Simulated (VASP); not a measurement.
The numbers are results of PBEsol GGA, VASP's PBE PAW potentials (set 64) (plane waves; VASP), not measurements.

A VASP calculation is set up with these files.

### POSCAR
```
Rb
1
   -1.8870620800     1.8870620800     1.8870620800
    1.8870620800    -1.8870620800     1.8870620800
    1.8870620800     1.8870620800    -1.8870620800
Rb
1
Direct
  0.0000000000   0.0000000000   0.0000000000
```

**KPOINTS**
```
Automatic mesh
0
G
14 14 14
0 0 0
```

**INCAR**
```
# general
SYSTEM  = Rb
PREC    = Accurate
ENCUT   = 500
LREAL   = .FALSE.
LASPH   = .TRUE.

# electronic loop
EDIFF   = 1E-6
NELM    = 100
ALGO    = Normal
LMAXMIX = 4

# smearing
ISMEAR  = 1
SIGMA   = 0.1

# functional
GGA     = PS

# ions
IBRION  = 2
NSW     = 40
ISIF    = 3
EDIFFG  = -0.02
PSTRESS = 300

# output
LWAVE   = .FALSE.
LCHARG  = .FALSE.
```

POTCAR, in this order: Rb_sv (PBE.64 set). Program: vasp_std.

The resulting files:

OSZICAR:
```
       N       E                     dE             d eps       ncg     rms          rms(c)
DAV:   1     0.301358109966E+02    0.30136E+02   -0.45570E+03  1680   0.951E+02
DAV:   2     0.129959828754E+01   -0.28836E+02   -0.28256E+02  2096   0.139E+02
DAV:   3     0.716757788340E+00   -0.58284E+00   -0.58197E+00  2272   0.224E+01
DAV:   4     0.706299582401E+00   -0.10458E-01   -0.10134E-01  2496   0.190E+00
DAV:   5     0.706256722452E+00   -0.42860E-04   -0.42860E-04  2304   0.914E-02    0.399E+00
DAV:   6     0.748226023066E+00    0.41969E-01   -0.71844E-02  1744   0.185E+00    0.244E+00
DAV:   7     0.754148342180E+00    0.59223E-02   -0.68559E-02  2440   0.178E+00    0.638E-01
DAV:   8     0.753756370060E+00   -0.39197E-03   -0.45303E-03  1848   0.709E-01    0.741E-02
DAV:   9     0.753827995273E+00    0.71625E-04   -0.23179E-04  2072   0.145E-01    0.404E-02
DAV:  10     0.753832493513E+00    0.44982E-05   -0.25727E-05  2536   0.436E-02    0.461E-03
DAV:  11     0.753832566733E+00    0.73220E-07   -0.89215E-07  1280   0.814E-03
   1 F= 0.57868592E+01 E0= 0.57867484E+01  d E =0.578686E+01
       N       E                     dE             d eps       ncg     rms          rms(c)
DAV:   1    -0.228841403778E+01   -0.30422E+01   -0.91465E+01  1848   0.765E+01    0.105E+01
DAV:   2     0.106563286389E+01    0.33540E+01   -0.53791E+00  1744   0.184E+01    0.440E+00
DAV:   3     0.173168854509E+01    0.66606E+00   -0.39126E+00  2376   0.130E+01    0.661E-01
DAV:   4     0.171167209378E+01   -0.20016E-01   -0.34080E-02  1816   0.187E+00    0.318E-01
DAV:   5     0.169404255823E+01   -0.17630E-01   -0.14281E-02  2272   0.107E+00    0.227E-01
DAV:   6     0.169128891520E+01   -0.27536E-02   -0.41449E-03  2464   0.621E-01    0.128E-01
DAV:   7     0.169134964141E+01    0.60726E-04   -0.99154E-05  2496   0.104E-01    0.231E-02
DAV:   8     0.169133954288E+01   -0.10099E-04   -0.16988E-05  2536   0.516E-02    0.346E-03
DAV:   9     0.169133949805E+01   -0.44829E-07   -0.30047E-07   976   0.440E-03
   2 F= 0.56020324E+01 E0= 0.56023301E+01  d E =-.184827E+00
       N       E                     dE             d eps       ncg     rms          rms(c)
DAV:   1     0.147852483434E+01   -0.21281E+00   -0.15439E+00  1848   0.955E+00    0.135E+00
DAV:   2     0.153409901479E+01    0.55574E-01   -0.11992E-01  1832   0.301E+00    0.620E-01
DAV:   3     0.154734368738E+01    0.13245E-01   -0.71750E-02  2368   0.178E+00    0.132E-01
DAV:   4     0.154715881850E+01   -0.18487E-03   -0.57037E-04  1712   0.243E-01    0.104E-01
DAV:   5     0.154670130251E+01   -0.45752E-03   -0.43601E-04  2424   0.228E-01    0.507E-02
DAV:   6     0.154675071076E+01    0.49408E-04   -0.24815E-04  2504   0.175E-01    0.272E-02
DAV:   7     0.154667866129E+01   -0.72049E-04   -0.91153E-05  2440   0.100E-01    0.159E-03
DAV:   8     0.154667868543E+01    0.24136E-07   -0.20614E-07   968   0.461E-03
   3 F= 0.55967664E+01 E0= 0.55968827E+01  d E =-.190093E+00
```

File OUTCAR:
```
------------------------ aborting loop because EDIFF is reached ----------------------------------------
  FORCE on cell =-STRESS in cart. coord.  units (eV):
  Direction    XX          YY          ZZ          XY          YZ          ZX
  --------------------------------------------------------------------------------------
  Total        4.0435848      4.0435848      4.0435848      0.0000000      0.0000000      0.0000000
  in kB      299.5183109    299.5183109    299.5183109      0.0000000      0.0000000      0.0000000
  external PRESSURE =      -0.4816891 kB  Pullay stress =     300.0000000 kB
  volume of cell :       21.63
      direct lattice vectors                 reciprocal lattice vectors
    -1.755218776  1.755218776  1.755218776     0.000000000  0.284864774  0.284864774
     1.755218776 -1.755218776  1.755218776     0.284864774  0.000000000  0.284864774
     1.755218776  1.755218776 -1.755218776     0.284864774  0.284864774  0.000000000
 POSITION                                       TOTAL-FORCE (eV/Angst)
 -----------------------------------------------------------------------------------
      0.00000      0.00000      0.00000        -0.000000      0.000000      0.000000
 -----------------------------------------------------------------------------------
    total drift:                               -0.000000      0.000000      0.000000
  FREE ENERGIE OF THE ION-ELECTRON SYSTEM (eV)
  ---------------------------------------------------
  free  energy   TOTEN  =         1.5466786854 eV

  energy  without entropy=        1.5470276558  energy(sigma->0) =        1.54679501
  enthalpy is  TOTEN    =         5.5967664214 eV   P V=        4.0500877360

 reached required accuracy - stopping structural energy minimisation
```
(Selected blocks of OUTCAR.)

### CONTCAR
```
Rb
   1.00000000000000
    -1.7552187755248174    1.7552187755248172    1.7552187755248172
     1.7552187755248174   -1.7552187755248172    1.7552187755248172
     1.7552187755248174    1.7552187755248172   -1.7552187755248172
  Rb
     1
Direct
     0.0000000000000000    0.0000000000000000    0.0000000000000000
```

Energy and stress use the plane-wave basis of the starting cell.

The compound is Rb in the bcc structure. This run relaxes it under an external pressure of 30 GPa, where bcc is hypothetical: it is rubidium's low-pressure phase, and real rubidium has other structures at this pressure. Symmetry was kept, so distortions that lower it aren't found.
